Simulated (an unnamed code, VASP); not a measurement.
**Co36H in two plane-wave programs**

Aim: how closely do two programs agree when they are given the same cell, functional and k mesh? The structure shown is the end of the VASP relaxation below.

Calculated with the unnamed code; plane waves, with VASP 6.6.1 beside it; single point at PBEsol.

**1. Starting point**

The cell holds 37 atoms: 36 Co and 1 H. Cell: a = 7.359 Å, b = 7.359 Å, c = 7.912 Å, α = 90.0°, β = 90.0°, γ = 120.0°. It derives from Co. Nearest the centre at fractional (0.222, 0.111, 0.375): H37 at 0.00 Å, Co2 at 1.76 Å, Co19 at 1.76 Å, Co23 at 1.76 Å, Co8 at 1.76 Å, Co10 at 1.76 Å, Co25 at 1.76 Å, Co35 at 3.01 Å.

**2. VASP: relaxation, PBEsol**

This run makes the geometry at which the two programs are then compared.

Lines of VASP's logs that name or quote its potential files are left out.

File INCAR:

```
SYSTEM = Co36H
PREC = Normal
ENCUT = 300
EDIFF = 1E-05
NELM = 120
ISMEAR = 1
SIGMA = 0.2
LREAL = Auto
ALGO = Fast
GGA = PS
NBANDS = 234
ISPIN = 2
MAGMOM = 2 2 2 2 2 2 2 2 2 2 2 2 2 2 2 2 2 2 2 2 2 2 2 2 2 2 2 2 2 2 2 2 2 2 2 2 0
LASPH = .TRUE.
LMAXMIX = 4
LORBIT = 11
LWAVE = .FALSE.
LCHARG = .TRUE.
KPAR = 4
NCORE = 2
IBRION = 2
NSW = 50
ISIF = 2
EDIFFG = -0.03
POTIM = 0.4
MAXMIX = 40
ISYM = 2
```

File POSCAR:

```
Co36H
1.0
    7.3594550337      0.0000000000      0.0000000000
   -3.6797275170      6.3734750172      0.0000000000
    0.0000000000      0.0000000000      7.9121717524
Co H
36 1
Direct
    0.0000000000      0.0000000000      0.0000000000
    0.0000000000      0.0000000000      0.5000000000
    0.0000000000      0.3333333300      0.0000000000
    0.0000000000      0.3333333300      0.5000000000
    0.0000000000      0.6666666700      0.0000000000
    0.0000000000      0.6666666700      0.5000000000
    0.3333333300      0.0000000000      0.0000000000
    0.3333333300      0.0000000000      0.5000000000
    0.3333333300      0.3333333300      0.0000000000
    0.3333333300      0.3333333300      0.5000000000
    0.3333333300      0.6666666700      0.0000000000
    0.3333333300      0.6666666700      0.5000000000
    0.6666666700      0.0000000000      0.0000000000
    0.6666666700      0.0000000000      0.5000000000
    0.6666666700      0.3333333300      0.0000000000
    0.6666666700      0.3333333300      0.5000000000
    0.6666666700      0.6666666700      0.0000000000
    0.6666666700      0.6666666700      0.5000000000
    0.1111111100      0.2222222200      0.2500000000
    0.1111111100      0.2222222200      0.7500000000
    0.1111111100      0.5555555600      0.2500000000
    0.1111111100      0.5555555600      0.7500000000
    0.1111111100      0.8888888900      0.2500000000
    0.1111111100      0.8888888900      0.7500000000
    0.4444444400      0.2222222200      0.2500000000
    0.4444444400      0.2222222200      0.7500000000
    0.4444444400      0.5555555600      0.2500000000
    0.4444444400      0.5555555600      0.7500000000
    0.4444444400      0.8888888900      0.2500000000
    0.4444444400      0.8888888900      0.7500000000
    0.7777777800      0.2222222200      0.2500000000
    0.7777777800      0.2222222200      0.7500000000
    0.7777777800      0.5555555600      0.2500000000
    0.7777777800      0.5555555600      0.7500000000
    0.7777777800      0.8888888900      0.2500000000
    0.7777777800      0.8888888900      0.7500000000
    0.2222222200      0.1111111100      0.3750000000
```

File KPOINTS:

```
Automatic mesh
0
Gamma
5 5 4
0 0 0
```

The projector-augmented-wave data sets are Co and H (PBE family, release 64).

Run with:

```bash
> mpirun -np 8 vasp_std
```

Numbers of over 12 decimals in the logs are rounded to 6 here.

The log of the run:

```text
[banner, memory and clock lines left out]
running    8 mpi-ranks, on    1 nodes
[...]
|                                                                             |
|               ----> ADVICE to this user running VASP <----                  |
|                                                                             |
|     You enforced a specific xc type in the INCAR file but a different       |
|     [... a line on the potential file left out ...]
|     I HOPE YOU KNOW WHAT YOU ARE DOING!                                     |
|                                                                             |

 LDA part: xc-table for (Slater+PW92), standard interpolation
 POSCAR, INCAR and KPOINTS ok, starting setup
[...]
entering main loop
       N       E                     dE             d eps       ncg     rms          rms(c)
DAV:   1     0.214115300682E+04    0.21412E+04   -0.88278E+04 15912   0.125E+03
DAV:   2    -0.726367621162E+02   -0.22138E+04   -0.20513E+04 15912   0.317E+02
DAV:   3    -0.316241269392E+03   -0.24360E+03   -0.19571E+03 15916   0.132E+02
DAV:   4    -0.325791604948E+03   -0.95503E+01   -0.94129E+01 16976   0.318E+01
[...]
RMM:  19    -0.282220812016E+03   -0.29561E-04   -0.19506E-04 18360   0.276E-02    0.351E-02
RMM:  20    -0.282220829009E+03   -0.16993E-04   -0.35225E-05 11685   0.135E-02    0.253E-02
RMM:  21    -0.282220833066E+03   -0.40574E-05   -0.11457E-05  9701   0.993E-03
   1 F= -.28222083E+03 E0= -.28222817E+03  d E =-.282221E+03  mag=    56.4209
[... from here on, the cycles between the ionic steps are left out ...]
   2 F= -.28230347E+03 E0= -.28231064E+03  d E =-.826331E-01  mag=    56.4232
   3 F= -.28230619E+03 E0= -.28231327E+03  d E =-.853521E-01  mag=    56.4242
   4 F= -.28230768E+03 E0= -.28231474E+03  d E =-.149529E-02  mag=    56.4242
 trial-energy change:   -0.001495  1 .order   -0.001466   -0.002112   -0.000820
 step:   1.7067(harm=  1.7067)  dis= 0.00377  next Energy=  -282.307911 (dE=-0.173E-02)
 reached required accuracy - stopping structural energy minimisation
```

OUTCAR, selected parts (step 2):

```text
  Total        3.9240850      3.9240850      3.2642602     -0.0000000      0.0000000      0.0000000
  in kB       16.9406996     16.9406996     14.0921642     -0.0000000      0.0000000      0.0000000
  external PRESSURE =      15.9911878 kB  Pullay stress =       0.0000000 kB

 POSITION                                       TOTAL-FORCE (eV/Angst)
 -----------------------------------------------------------------------------------
      3.67732      6.37208      7.90990        -0.009549     -0.005513     -0.005505
      3.65357      6.35837      3.97724         0.005057      0.002920      0.008928
      6.13174      2.12515      7.91205        -0.019260      0.011120     -0.019742
      6.12790      2.12737      3.95885        -0.006521      0.003765      0.010896
      4.90630      4.24767      7.91205         0.000000     -0.022240     -0.019742
      4.90630      4.24324      3.95885         0.000000     -0.007530      0.010896
     -1.22416      6.37208      7.90990         0.009549     -0.005513     -0.005505
     -1.20042      6.35837      3.97724        -0.005057      0.002920      0.008928
      1.22658      2.12728      7.90990        -0.000000      0.011027     -0.005505
      1.22658      2.15470      3.97724         0.000000     -0.005839      0.008928
      0.00004      4.24901      0.00036        -0.006582     -0.003800      0.004226
     -0.00021      4.24886      3.95617        -0.000788     -0.000455     -0.000071
      1.22658      6.37342      0.00036        -0.000000      0.007600      0.004226
      4.90630      0.00024      3.95617        -0.000000      0.000910     -0.000071
[...]
-----------------------------------------------------------------------------------
    total drift:                                0.002362      0.001559      0.000038

  FREE ENERGIE OF THE ION-ELECTRON SYSTEM (eV)
  ---------------------------------------------------
  free  energy   TOTEN  =      -282.3076804716 eV

  energy  without entropy=     -282.3288507000  energy(sigma->0) =     -282.31473721

 reached required accuracy - stopping structural energy minimisation

 magnetization (x)
# of ion       s       p       d       tot
------------------------------------------
    1       -0.014  -0.052   1.659   1.594
    2       -0.015  -0.048   1.564   1.501
    3       -0.014  -0.051   1.647   1.582
    4       -0.014  -0.051   1.667   1.602
    5       -0.014  -0.051   1.647   1.582
    6       -0.014  -0.051   1.667   1.602
    7       -0.014  -0.052   1.659   1.594
    8       -0.015  -0.048   1.564   1.501
    9       -0.014  -0.052   1.659   1.594
   10       -0.015  -0.048   1.564   1.501
   11       -0.014  -0.051   1.653   1.587
   12       -0.014  -0.051   1.644   1.578
   13       -0.014  -0.051   1.653   1.587
[...]
--------------------------------------------------
tot         -0.537  -1.833  59.012  56.643

[... 1 further part left out ...]
```

The magnetic state follows from one typed start and may not be the lowest. The PAW data sets were made with PBE, which is usual practice but a small mismatch for other functionals. The run keeps the 12 symmetry operations of its start, so it cannot find a distortion of lower symmetry.

(Continued in part 2 of 2.)

[Lines on the potential files, build, host, timing and source positions are cut from VASP's logs without a mark.]

[Logs are printed without paths, hosts, clocks, repeated set-up lines and the standing remarks that a program may print on its own settings, such as how far it seeks lower states.]

[Hosts, paths, dates, database ids (printed as entryN), source tags and the programs' standing remarks are cut or masked in the printed files.]
